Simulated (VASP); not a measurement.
Write the native input for VASP 6.6.1 that does the following.

```
Task                   : relaxation of cell and atoms
Functional             : LDA
Potentials or basis    : VASP PAW LDA potentials, release 64 (Co, S)
Cutoff                 : 600 eV
k mesh                 : 7 × 7 × 6
Occupations            : fermi-dirac, width 0.05 eV
Spin                   : collinear spin, ferromagnetic start
Starting moments       : [2.0, 0.0] μB
Further INCAR settings : ALGO = Fast; EDIFF = 1e-07; IBRION = 2; EDIFFG = -0.005; NSW = 60; ISIF = 3
```

The structure of CoS lies in POSCAR:

```
CoS
1.0
    3.4555228400      0.0000000000      0.0000000000
   -1.7277614200      2.9925705600      0.0000000000
    0.0000000000      0.0000000000      3.3724190900
Co S
1 1
Direct
    0.0000000000      0.0000000000      0.0000000000
    0.6666666667      0.3333333333      0.5000000000
```

Measurements of this composition are mostly on another form, of space group No. 194.

One way to write it, as run:

INCAR

```
SYSTEM = CoS
ALGO = Fast
EDIFF = 1E-7
EDIFFG = -0.005
ENCUT = 600
IBRION = 2
ISIF = 3
ISMEAR = -1
ISPIN = 2
LASPH = .TRUE.
LCHARG = .FALSE.
LMAXMIX = 4
LORBIT = 11
LREAL = .FALSE.
LWAVE = .FALSE.
MAGMOM = 2 0
NELM = 120
NSW = 60
PREC = Accurate
PSTRESS = 0
SIGMA = 0.05
```

KPOINTS

```
k-points
0
G
  7 7 6
  0 0 0
```

Potentials or basis: VASP PAW LDA potentials, release 64 (Co, S).

Command:

```console
$ cat potpaw_LDA.64/Co/POTCAR potpaw_LDA.64/S/POTCAR > POTCAR
$ mpirun -np 1 vasp_std > vasp.out
```

It gave:

```
Relaxed volume                                        : 11.85 Å³/atom
Relaxed cell                                          : a = 3.104 Å, b = 3.104 Å, c = 2.842 Å, α = 90.00°, β = 90.00°, γ = 120.00°
Space group after relaxing (to 0.05 Å)                : P-6m2 (No. 187)
Energy gained by relaxing                             : 714.2 meV/atom
Ionic steps                                           : 8
Pressure after relaxing                               : 0.0 GPa
Band gap on the k mesh                                : none (metal or under the smearing width)
Net moment                                            : 0.35 μB per cell
Site moments                                          : Co +0.31; S +0.02 μB
Valence electrons inside the program's atomic spheres : Co 8.45; S 3.65
```

Caveat: the volume moved by over 15 % at a fixed basis, so the end points are rough.

It took 110 s on 1 thread of AMD EPYC 9R45 (Zen 5), with other jobs on the host, peak memory 0.15 GiB.
